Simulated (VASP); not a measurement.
Computed with PBEsol GGA, VASP's PBE PAW potentials (set 64) (plane waves; VASP 6.6.1).

The input files of a VASP run:

**POSCAR**
```
Sn
1.0
  6.1829294579   0.0000000000   0.0000000000
  0.0000000000   4.6204062252   0.0000000000
  0.0000000000   0.0000000000   4.7901354335
Sn
4
Cart
  6.1829294579   0.0000000000   4.7901354335
  1.5457323645   4.6204062252   2.3950677167
  3.0914647290   2.3102031126   2.3950677167
  4.6371970934   2.3102031126   0.0000000000
```

### INCAR
```
SYSTEM = Sn
PREC = Accurate
ENCUT = 500
EDIFF = 1E-6
NELM = 100
ALGO = Normal
LREAL = .FALSE.
LASPH = .TRUE.
ISMEAR = 0
SIGMA = 0.05
GGA = PS
LMAXMIX = 4
LWAVE = .FALSE.
LCHARG = .FALSE.
IBRION = 2
ISIF = 3
NSW = 30
EDIFFG = -0.01
LATTICE_CONSTRAINTS = .FALSE. .FALSE. .TRUE.
```

File KPOINTS:
```
Automatic mesh
0
Gamma
4 5 5
0 0 0
```

POTCAR, in this order: Sn_d (PBE.64 set). Program: vasp_std.

Output of the run:

OSZICAR:
```
       N       E                     dE             d eps       ncg     rms          rms(c)
DAV:   1     0.540323610355E+03    0.54032E+03   -0.28538E+04  1790   0.242E+03
DAV:   2     0.544502927371E+02   -0.48587E+03   -0.48184E+03  1782   0.584E+02
DAV:   3    -0.140935278519E+02   -0.68544E+02   -0.67863E+02  2048   0.203E+02
DAV:   4    -0.169419229730E+02   -0.28484E+01   -0.28446E+01  2037   0.474E+01
DAV:   5    -0.170365917386E+02   -0.94669E-01   -0.94663E-01  2692   0.827E+00    0.460E+00
DAV:   6    -0.168914027582E+02    0.14519E+00   -0.93584E-02  2357   0.347E+00    0.265E+00
DAV:   7    -0.168197333357E+02    0.71669E-01   -0.13894E-01  1983   0.330E+00    0.243E-01
DAV:   8    -0.168220197466E+02   -0.22864E-02   -0.18034E-02  2095   0.146E+00    0.978E-02
DAV:   9    -0.168225574724E+02   -0.53773E-03   -0.92783E-04  2559   0.192E-01    0.371E-02
DAV:  10    -0.168225779268E+02   -0.20454E-04   -0.69093E-05  2382   0.533E-02    0.768E-03
DAV:  11    -0.168225826767E+02   -0.47499E-05   -0.77696E-06  1584   0.175E-02    0.283E-03
DAV:  12    -0.168225832556E+02   -0.57885E-06   -0.17992E-06  1521   0.745E-03
   1 F= -.16822583E+02 E0= -.16822565E+02  d E =-.168226E+02
       N       E                     dE             d eps       ncg     rms          rms(c)
DAV:   1    -0.170190808677E+02   -0.19650E+00   -0.10028E+01  2681   0.264E+01    0.241E+00
DAV:   2    -0.168855044764E+02    0.13358E+00   -0.44742E-01  2045   0.875E+00    0.121E+00
DAV:   3    -0.168360706938E+02    0.49434E-01   -0.15819E-01  2270   0.482E+00    0.270E-01
DAV:   4    -0.168365220736E+02   -0.45138E-03   -0.30090E-02  1859   0.181E+00    0.128E-01
DAV:   5    -0.168364706935E+02    0.51380E-04   -0.16333E-03  2692   0.320E-01    0.761E-02
DAV:   6    -0.168364770841E+02   -0.63905E-05   -0.19011E-04  1952   0.158E-01    0.116E-02
DAV:   7    -0.168364750220E+02    0.20621E-05   -0.14648E-05  2025   0.515E-02    0.467E-03
DAV:   8    -0.168364748858E+02    0.13612E-06   -0.31526E-06  1597   0.139E-02
   2 F= -.16836475E+02 E0= -.16836381E+02  d E =-.138916E-01
       N       E                     dE             d eps       ncg     rms          rms(c)
DAV:   1    -0.168476835716E+02   -0.11209E-01   -0.55677E-01  2650   0.664E+00    0.556E-01
DAV:   2    -0.168406379262E+02    0.70456E-02   -0.24209E-02  2037   0.215E+00    0.280E-01
DAV:   3    -0.168379167053E+02    0.27212E-02   -0.90645E-03  2303   0.116E+00    0.611E-02
DAV:   4    -0.168379288524E+02   -0.12147E-04   -0.17318E-03  1865   0.446E-01    0.302E-02
DAV:   5    -0.168379195069E+02    0.93455E-05   -0.87053E-05  2740   0.810E-02    0.199E-02
DAV:   6    -0.168379183674E+02    0.11395E-05   -0.11852E-05  1935   0.372E-02    0.347E-03
DAV:   7    -0.168379175116E+02    0.85583E-06   -0.80829E-07   958   0.146E-02
   3 F= -.16837918E+02 E0= -.16837858E+02  d E =-.153343E-01
       N       E                     dE             d eps       ncg     rms          rms(c)
DAV:   1    -0.168379541887E+02   -0.35821E-04   -0.24182E-03  2683   0.433E-01    0.365E-02
DAV:   2    -0.168379242453E+02    0.29943E-04   -0.99699E-05  2062   0.139E-01    0.184E-02
DAV:   3    -0.168379123745E+02    0.11871E-04   -0.38897E-05  2309   0.764E-02    0.406E-03
DAV:   4    -0.168379115554E+02    0.81904E-06   -0.74183E-06  1807   0.292E-02
   4 F= -.16837912E+02 E0= -.16837853E+02  d E =-.153283E-01
       N       E                     dE             d eps       ncg     rms          rms(c)
DAV:   1    -0.168417402669E+02   -0.38279E-02   -0.18757E-01  2747   0.371E+00    0.309E-01
DAV:   2    -0.168393303591E+02    0.24099E-02   -0.63093E-03  2165   0.110E+00    0.154E-01
DAV:   3    -0.168385496380E+02    0.78072E-03   -0.29321E-03  2332   0.634E-01    0.334E-02
DAV:   4    -0.168385477449E+02    0.18931E-05   -0.57822E-04  1860   0.273E-01    0.136E-02
DAV:   5    -0.168385455185E+02    0.22264E-05   -0.29105E-05  2313   0.553E-02    0.843E-03
DAV:   6    -0.168385452412E+02    0.27726E-06   -0.37347E-06  1720   0.208E-02
   5 F= -.16838545E+02 E0= -.16838428E+02  d E =-.633686E-03
       N       E                     dE             d eps       ncg     rms          rms(c)
DAV:   1    -0.168462434201E+02   -0.76979E-02   -0.43441E-01  2740   0.565E+00    0.469E-01
DAV:   2    -0.168407042378E+02    0.55392E-02   -0.14737E-02  2174   0.167E+00    0.234E-01
DAV:   3    -0.168389125062E+02    0.17917E-02   -0.67169E-03  2331   0.962E-01    0.505E-02
DAV:   4    -0.168389142773E+02   -0.17711E-05   -0.13201E-03  1858   0.412E-01    0.208E-02
DAV:   5    -0.168389094497E+02    0.48275E-05   -0.65846E-05  2353   0.819E-02    0.131E-02
DAV:   6    -0.168389091190E+02    0.33074E-06   -0.83844E-06  1973   0.310E-02
   6 F= -.16838909E+02 E0= -.16838653E+02  d E =-.997564E-03
```

File OUTCAR:
```
------------------------ aborting loop because EDIFF is reached ----------------------------------------
  FORCE on cell =-STRESS in cart. coord.  units (eV):
  Direction    XX          YY          ZZ          XY          YZ          ZX
  --------------------------------------------------------------------------------------
  Total        1.7318521      1.3759860     -0.0125367      0.0000000      0.0000000      0.0000000
  in kB       20.4072302     16.2138918     -0.1477255      0.0000000      0.0000000      0.0000000
  external PRESSURE =      12.1577988 kB  Pullay stress =       0.0000000 kB
  volume of cell :      135.97
      direct lattice vectors                 reciprocal lattice vectors
     6.182929458  0.000000000  0.000000000     0.161735631  0.000000000  0.000000000
     0.000000000  4.620406225  0.000000000     0.000000000  0.216431186  0.000000000
     0.000000000  0.000000000  4.759516867     0.000000000  0.000000000  0.210105359
 POSITION                                       TOTAL-FORCE (eV/Angst)
 -----------------------------------------------------------------------------------
      0.01804      0.00000      0.00000         0.007829     -0.000000      0.000000
      1.52769      0.00000      2.37976        -0.007829     -0.000000      0.000000
      3.10950      2.31020      2.37976         0.007829     -0.000000      0.000000
      4.61916      2.31020      0.00000        -0.007829      0.000000      0.000000
 -----------------------------------------------------------------------------------
    total drift:                                0.000000      0.000000      0.000000
  FREE ENERGIE OF THE ION-ELECTRON SYSTEM (eV)
  ---------------------------------------------------
  free  energy   TOTEN  =       -16.8389091190 eV

  energy  without entropy=      -16.8383973613  energy(sigma->0) =      -16.83865324

 reached required accuracy - stopping structural energy minimisation
```
(Selected blocks of OUTCAR.)

### CONTCAR
```
Sn
   1.00000000000000
     6.1829294579000003    0.0000000000000000    0.0000000000000000
     0.0000000000000000    4.6204062252000000    0.0000000000000000
     0.0000000000000000    0.0000000000000000    4.7595168674417065
  Sn
     4
Direct
     0.0029175100506298    0.0000000000000000    0.0000000000000000
     0.2470824899493702    0.0000000000000000    0.5000000000000000
     0.5029175100506298    0.5000000000000000    0.5000000000000000
     0.7470824899493702    0.5000000000000000    0.0000000000000000
```

The cell is a distorted, orthorhombic form of Sn derived from the diamond structure (grey tin), set up as a (110) film. The first two sides were held fixed and only the third relaxed. The held sides are far from the ratio √2 : 1 of cubic grey tin, so this isn't grey tin under equal in-plane strain. The k-mesh is coarse for a solid with almost no gap, so the stresses and the relaxed length are rough. Symmetry was kept, so distortions that lower it aren't found.
